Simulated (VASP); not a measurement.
Data:

```xyz
2
Lattice="0.0000 3.3506 3.3506 3.3506 0.0000 3.3506 3.3506 3.3506 0.0000" Properties=species:S:1:pos:R:3 pbc="T T T"
K      0.0000     0.0000     0.0000
Br     3.3506     3.2006     3.3506
```

Calculation: PBE GGA, VASP's PBE PAW potentials (set 64) (plane waves; VASP). Numerical set-up: 480 eV cut-off, 6×6×6 Γ-centred mesh, Gaussian smearing of 0.050 eV, potentials K_sv Br.

### Question
What does the run give for the energy per atom (σ→0), largest force, band gap (on the k-mesh) with the smallest direct gap where there is one?

### Answer

The band gap (on the k-mesh) comes out as 4.32 eV and the smallest direct gap (on the k-mesh) comes out as 4.32 eV. The energy per atom (σ→0) comes out as -3106 meV/atom. The largest force is 0.160 eV/Å.

The compound is KBr in the rock salt structure. This cell was strained or had an atom moved on purpose.
